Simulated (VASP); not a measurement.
# Mo3WSe8 (Pmm2) in VASP: single point with r2SCAN

Aim: the single point of Mo3WSe8 with r2SCAN.

All numbers are computed with VASP 6.6.1; they aren't measurements. Logs are shortened: lines on timing, memory, paths and dates and some standing lists are left out, and cuts for length are marked.

### Step 1. The cell of the first run

Symmetry: Pmm2, No. 25, orthorhombic system. Conventional cell: a = 3.304 Å, b = 13.105 Å, c = 5.724 Å, α = 90.00°, β = 90.00°, γ = 90.00°. Mo (site symmetry mm2) has 6 Se at 2.53 Å and 4 W at 3.29 to 3.32 Å and 2 Mo at 3.30 Å within 3.4 Å. Mo (site symmetry mm2) has 6 Se at 2.53 Å and 6 Mo at 3.30 Å within 3.4 Å. Mo (site symmetry mm2) has 6 Se at 2.53 Å and 6 Mo at 3.30 Å within 3.4 Å. Within 3.4 Å of Se (site symmetry m) lie 1 W at 2.52 Å and 2 Mo at 2.53 Å and 7 Se at 3.30 to 3.32 Å. Within 3.4 Å of Se (site symmetry m) lie 3 Mo at 2.53 Å and 7 Se at 3.30 to 3.31 Å. Within 3.4 Å of Se (site symmetry m) lie 2 W at 2.53 Å and 1 Mo at 2.53 Å and 7 Se at 3.30 to 3.32 Å. Within 3.4 Å of Se (site symmetry m) lie 3 Mo at 2.53 Å and 7 Se at 3.30 to 3.32 Å. W (site symmetry mm2) has 6 Se at 2.52 to 2.53 Å and 4 Mo at 3.29 to 3.32 Å and 2 W at 3.30 Å within 3.4 Å.

### Step 2. Single point, r2SCAN

POSCAR reads:

```
Mo3WSe8
1.0
    3.3040600493      0.0000000000      0.0000000000
    0.0000000000     13.1047381306      0.0000000000
    0.0000000000      0.0000000000      5.7238961624
Mo Se W
3 8 1
Direct
    0.5000000000      0.5000000000      0.8322374897
    0.0000000000      0.0000000000      0.6666707751
    0.5000000000      0.0000000000      0.1666586833
    0.0000000000      0.6268366113      0.6664584335
    0.5000000000      0.1264736179      0.8333373667
    0.0000000000      0.3731633887      0.6664584335
    0.5000000000      0.8735263821      0.8333373667
    0.5000000000      0.6265615850      0.1667986459
    0.0000000000      0.1264821614      0.3333661953
    0.5000000000      0.3734384150      0.1667986459
    0.0000000000      0.8735178386      0.3333661953
    0.0000000000      0.5000000000      0.3345117393
```

INCAR.step1 reads:

```
PREC = Accurate
ENCUT = 550
ISMEAR = 0
SIGMA = 0.01
LREAL = F
LASPH = T
NELM = 120
NBANDS = 64
GGA = PE
ALGO = Normal
EDIFF = 1E-5
LWAVE = T
LCHARG = F
GGA_COMPAT = F
```

INCAR.step2 reads:

```
PREC = Accurate
ENCUT = 550
EDIFF = 1E-6
ISMEAR = 0
SIGMA = 0.01
LREAL = F
LASPH = T
NELM = 120
ALGO = Normal
ISIF = 2
LWAVE = F
LCHARG = T
METAGGA = R2SCAN
LMIXTAU = T
LELF = T
LVHAR = T
NBANDS = 64
ISTART = 1
GGA_COMPAT = F
```

KPOINTS reads:

```
Automatic mesh
0
Gamma
  8 2 4
```

Potentials or basis: VASP PAW PBE potentials, release 64 (Mo_sv, Se, W_sv).

On the command line:

```bash
$ cat potpaw_PBE.64/Mo_sv/POTCAR potpaw_PBE.64/Se/POTCAR potpaw_PBE.64/W_sv/POTCAR > POTCAR
$ cp INCAR.step1 INCAR
$ mpirun -np 1 vasp_std > vasp.out
$ cp INCAR.step2 INCAR
$ mpirun -np 1 vasp_std > vasp.out
```

OUTCAR:

```text
PREC = Accurate
   ENCUT = 550
   EDIFF = 1E-6
   ISMEAR = 0
   LREAL = F
   LASPH = T
   NELM = 120
   ISIF = 2
   METAGGA = R2SCAN
   ISTART = 1

 ion  position               nearest neighbor table
   1  0.500  0.500  0.832-   4 2.53   6 2.53   4 2.53   6 2.53   8 2.53  10 2.53  12 3.29  12 3.29
                            12 3.32  12 3.32
   2  0.000  0.000  0.667-   5 2.53   7 2.53   5 2.53   7 2.53   9 2.53  11 2.53   3 3.30   3 3.30
                             3 3.30   3 3.30
   3  0.500  0.000  0.167-   5 2.53   7 2.53   9 2.53  11 2.53   9 2.53  11 2.53   2 3.30   2 3.30
                             2 3.30   2 3.30
   4  0.000  0.627  0.666-  12 2.52   1 2.53   1 2.53
   5  0.500  0.126  0.833-   2 2.53   2 2.53   3 2.53
   6  0.000  0.373  0.666-  12 2.52   1 2.53   1 2.53
   7  0.500  0.874  0.833-   2 2.53   2 2.53   3 2.53
   8  0.500  0.627  0.167-  12 2.53  12 2.53   1 2.53
   9  0.000  0.126  0.333-   2 2.53   3 2.53   3 2.53
  10  0.500  0.373  0.167-  12 2.53  12 2.53   1 2.53
  11  0.000  0.874  0.333-   2 2.53   3 2.53   3 2.53
  12  0.000  0.500  0.335-   4 2.52   6 2.52   8 2.53  10 2.53   8 2.53  10 2.53   1 3.29   1 3.29
                             1 3.32   1 3.32

  LATTYP: Found a simple orthorhombic cell.
 ALAT       =     3.3040600493
 B/A-ratio  =     1.7323826072
 C/A-ratio  =     3.9662530145

  Lattice vectors:

 A1 = (  -3.3040600493,   0.0000000000,   0.0000000000)
 A2 = (   0.0000000000,   0.0000000000,   5.7238961624)
 A3 = (   0.0000000000,  13.1047381306,   0.0000000000)

Analysis of symmetry for initial positions (statically):
=====================================================================
 Subroutine PRICEL returns:
 Original cell was already a primitive cell.

 Routine SETGRP: Setting up the symmetry group for a
 simple orthorhombic supercell.

 Subroutine GETGRP returns: Found  4 space group operations
 (whereof  4 operations were pure point group operations)
 out of a pool of  8 trial point group operations.

The static configuration has the point symmetry C_2v.

Analysis of symmetry for dynamics (positions and initial velocities):
=====================================================================
 Subroutine PRICEL returns:
 Original cell was already a primitive cell.

 Routine SETGRP: Setting up the symmetry group for a
 simple orthorhombic supercell.

 Subroutine GETGRP returns: Found  4 space group operations
 (whereof  4 operations were pure point group operations)
 out of a pool of  8 trial point group operations.

The dynamic configuration has the point symmetry C_2v.

 Subroutine INISYM returns: Found  4 space group operations
 (whereof  4 operations are pure point group operations),
 and found     1 'primitive' translations

----------------------------------------------------------------------------------------

                                     Primitive cell

  volume of cell :     247.8381

  direct lattice vectors                    reciprocal lattice vectors
     3.304060049  0.000000000  0.000000000     0.302657938  0.000000000  0.000000000
     0.000000000 13.104738131  0.000000000     0.000000000  0.076308278  0.000000000
     0.000000000  0.000000000  5.723896162     0.000000000  0.000000000  0.174706174

  length of vectors
     3.304060049 13.104738131  5.723896162     0.302657938  0.076308278  0.174706174

  position of ions in fractional coordinates (direct lattice)
     0.500000000  0.500000000  0.832237490
     0.000000000  0.000000000  0.666670775
     0.500000000  0.000000000  0.166658683
     0.000000000  0.626836611  0.666458433
     0.500000000  0.126473618  0.833337367
     0.000000000  0.373163389  0.666458433
     0.500000000  0.873526382  0.833337367
     0.500000000  0.626561585  0.166798646
     0.000000000  0.126482161  0.333366195
     0.500000000  0.373438415  0.166798646
     0.000000000  0.873517839  0.333366195
     0.000000000  0.500000000  0.334511739

  ion indices of the primitive-cell ions
   primitive index   ion index
                 1           1
                 2           2
                 3           3
                 4           4
                 5           5
                 6           6
                 7           7
                 8           8
                 9           9
                10          10
                11          11
                12          12

----------------------------------------------------------------------------------------

 KPOINTS: Automatic mesh

Automatic generation of k-mesh.
 Grid dimensions read from file:
 generate k-points for:    8    2    4

 Generating k-lattice:

  Cartesian coordinates                     Fractional coordinates (reciprocal lattice)
     0.037832242  0.000000000  0.000000000     0.125000000  0.000000000  0.000000000
     0.000000000  0.038154139  0.000000000     0.000000000  0.500000000  0.000000000
     0.000000000  0.000000000  0.043676544     0.000000000  0.000000000  0.250000000

  Length of vectors
     0.037832242  0.038154139  0.043676544

  Shift w.r.t. Gamma in fractional coordinates (k-lattice)
     0.000000000  0.000000000  0.000000000

 Subroutine IBZKPT returns following result:
 ===========================================

 Found     30 irreducible k-points:

 Following reciprocal coordinates:
            Coordinates               Weight
  0.000000  0.000000  0.000000      1.000000
  0.125000  0.000000  0.000000      2.000000
  0.250000  0.000000  0.000000      2.000000
  0.375000  0.000000  0.000000      2.000000
  0.500000  0.000000  0.000000      1.000000
  0.000000  0.500000  0.000000      1.000000
[... 16 lines left out ...]
  0.250000  0.000000  0.500000      2.000000
  0.375000  0.000000  0.500000      2.000000
 [... further k-points ...]
   k-points           NKPTS =     30   k-points in BZ     NKDIM =     30   number of bands    NBANDS=     64
   number of dos      NEDOS =    301   number of ions     NIONS =     12
   total plane-waves  NPLWV = 134400
   dimension x,y,z NGX =    28 NGY =  100 NGZ =   48
   dimension x,y,z NGXF=    56 NGYF=  200 NGZF=   96
   ions per type =               3   8   1
   NGX,Y,Z   is equivalent  to a cutoff of  14.09, 12.69, 13.94 a.u.
   NGXF,Y,Z  is equivalent  to a cutoff of  28.18, 25.37, 27.88 a.u.
 SYSTEM =  unknown system
   PREC   = accura    normal or accurate (medium, high low for compatibility)
   ISTART =      1    job   : 0-new  1-cont  2-samecut
   ICHARG =      0    charge: 1-file 2-atom 10-const
   ISPIN  =      1    spin polarized calculation?
   LNONCOLLINEAR =      F non collinear calculations
   LSORBIT =      F    spin-orbit coupling
   LASPH  =      T    aspherical Exc in radial PAW
   ENCUT  =  550.0 eV  40.42 Ry    6.36 a.u.   6.32 25.06 10.95*2*pi/ulx,y,z
   NELM   =    120;   NELMIN=  2; NELMDL=  0     # of ELM steps
   EDIFF  = 0.1E-05   stopping-criterion for ELM
   LREAL  =      F    real-space projection
   EDIFFG = 0.1E-04   stopping-criterion for IOM
   NSW    =      0    number of steps for IOM
   IBRION =     -1    ionic relax: 0-MD 1-quasi-New 2-CG
   NFREE  =      0    steps in history (QN), initial steepest desc. (CG)
   ISIF   =      2    stress and relaxation
   ISYM   =      2    0-nonsym 1-usesym 2-fastsym
   POTIM  = 0.5000    time-step for ionic-motion
   TEBEG  =    0.0;   TEEND  =   0.0 temperature during run
   PSTRESS=    0.0 pullay stress
   NELECT =     104.0000    total number of electrons
   NUPDOWN=      -1.0000    fix difference up-down
   EMIN   =  10.00;   EMAX   =-10.00  energy-range for DOS
   EFERMI =   0.00;   METHOD = LEGACY
   ISMEAR =     0;   SIGMA  =   0.01  broadening in eV -4-tet -1-fermi 0-gaus
   EFERMI_NEDOS =   21; number of points for ismear=-14 and -15
   IALGO  =     38    algorithm
   IMIX   =      4    mixing-type and parameters
     AMIX     =   0.40;   BMIX     =  1.00
     AMIX_MAG =   1.60;   BMIX_MAG =  1.00
  volume/ion in A,a.u.               =      20.65       139.37
  Fermi-wavevector in a.u.,A,eV,Ry     =   1.225641  2.316126 20.438614  1.502196
  Thomas-Fermi vector in A             =   2.360671
   LORBIT       =      0    0 simple, 1 ext, 2 COOP (PROOUT), +10 PAW based schemes
   METAGGA = R2SCAN    functional components
   LHFCALC =     F    Hartree Fock is set to
   AEXX    =    0.0000 exact exchange contribution
   IVDW    =     0    specifies the selected vdW correction
   LEPSILON=     F    determine dielectric tensor
   LRPA    =     F    only Hartree local field effects (RPA)
 non-spin polarized calculation
 Gauss-broadening in eV      SIGMA  =   0.01
  energy-cutoff  :      550.00
  volume of cell :      247.84
 maximum number of plane-waves:      7296
 NGX is ok and might be reduce to    28
   NGX = 13   NGY = 51   NGZ = 21

 number of electron     103.9999997 magnetization

 Free energy of the ion-electron system (eV)
  ---------------------------------------------------
  ext. energy  EPLUGINS =         0.00000000
  ---------------------------------------------------
  free energy    TOTEN  =      -252.59700704 eV

  energy without entropy =     -252.59700704  energy(sigma->0) =     -252.59700704

 E-fermi :   6.1451     XC(G=0): -11.1837

 val. band max:        5.9711404675   @ k =   0.0000   0.0000   0.0000
 cond. band min:       7.0053030757   @ k =   0.3750   0.0000   0.0000
 fundamental gap:      1.0341626082
 Fermi energy:         6.1450879426

 k-point     1 :       0.0000    0.0000    0.0000
  band No.  band energies     occupation
      1     -70.3081      2.00000
      2     -57.2257      2.00000
      3     -57.2000      2.00000
      4     -57.1443      2.00000
      5     -33.9143      2.00000
      6     -33.8750      2.00000
[... 56 lines left out ...]
     63       8.9652      0.00000
     64       9.0055      0.00000

 k-point     2 :       0.1250    0.0000    0.0000
  band No.  band energies     occupation
      1     -70.3072      2.00000
      2     -57.2228      2.00000
      3     -57.1991      2.00000
      4     -57.1424      2.00000
      5     -33.9113      2.00000
      6     -33.8715      2.00000
[... 1530 lines left out ...]
     63       9.4348      0.00000
     64       9.5599      0.00000

 [... further k-points ...]
[... 5 lines left out ...]
  --------------------------------------------------------------------------------------
  -------------------------------------------------------------------------------------
  Total        2.4096739      2.3243398      2.4114012      0.0000000      0.0000000      0.0000000
  in kB       15.5776100     15.0259581     15.5887767      0.0000000      0.0000000      0.0000000
  external PRESSURE =      15.3974483 kB  Pullay stress =       0.0000000 kB

 VOLUME and BASIS-vectors are now :
 -----------------------------------------------------------------------------
  energy-cutoff  :      550.00
  volume of cell :      247.84
      direct lattice vectors                 reciprocal lattice vectors
     3.304060049  0.000000000  0.000000000     0.302657938  0.000000000  0.000000000
     0.000000000 13.104738131  0.000000000     0.000000000  0.076308278  0.000000000
     0.000000000  0.000000000  5.723896162     0.000000000  0.000000000  0.174706174

 POSITION                                       TOTAL-FORCE (eV/Angst)
 -----------------------------------------------------------------------------------
      1.65203      6.55237      4.76364         0.000000      0.000000      0.000277
      0.00000      0.00000      3.81595         0.000000      0.000000     -0.000277
      1.65203      0.00000      0.95394         0.000000      0.000000      0.000164
      0.00000      8.21453      3.81474         0.000000      0.002009      0.003666
      1.65203      1.65740      4.76994         0.000000     -0.001232      0.000287
      0.00000      4.89021      3.81474         0.000000     -0.002009      0.003666
      1.65203     11.44733      4.76994         0.000000      0.001232      0.000287
      1.65203      8.21093      0.95474        -0.000000      0.004020     -0.004117
      0.00000      1.65752      1.90815         0.000000     -0.001468     -0.000230
      1.65203      4.89381      0.95474        -0.000000     -0.004020     -0.004117
      0.00000     11.44722      1.90815         0.000000      0.001468     -0.000230
      0.00000      6.55237      1.91471         0.000000      0.000000      0.000624
 -----------------------------------------------------------------------------------
    total drift:                                0.000000      0.000000      0.000059

  FREE ENERGIE OF THE ION-ELECTRON SYSTEM (eV)
  ---------------------------------------------------
  free  energy   TOTEN  =      -252.5970070449 eV

  energy  without entropy=     -252.5970070449  energy(sigma->0) =     -252.59700704
```

Wall time 60 min (1 thread of Intel Xeon 8259CL, shared host); peak memory 0.67 GiB.

What came out:

```yaml
Free_energy: -252.5970 eV
Pressure: 1.5 GPa
Largest_force: 0.006 eV/Å
Band_gap_on_the_k_mesh: 1.03 eV (least direct gap 1.37 eV)
```

Forces on the atoms (eV/Å):
```
Mo   0.000  0.000  0.000
Mo   0.000  0.000  0.000
Mo   0.000  0.000  0.000
Se   0.000  0.002  0.004
Se   0.000 -0.001  0.000
Se   0.000 -0.002  0.004
Se   0.000  0.001  0.000
Se   0.000  0.004 -0.004
Se   0.000 -0.001  0.000
Se   0.000 -0.004 -0.004
Se   0.000  0.001  0.000
W    0.000  0.000  0.001
```

Caveat: the PAW data sets were made with another functional, which shifts forces and pressure a little; spin-orbit coupling is left out, which moves the levels of the heavy elements. A k mesh can miss the band edges.
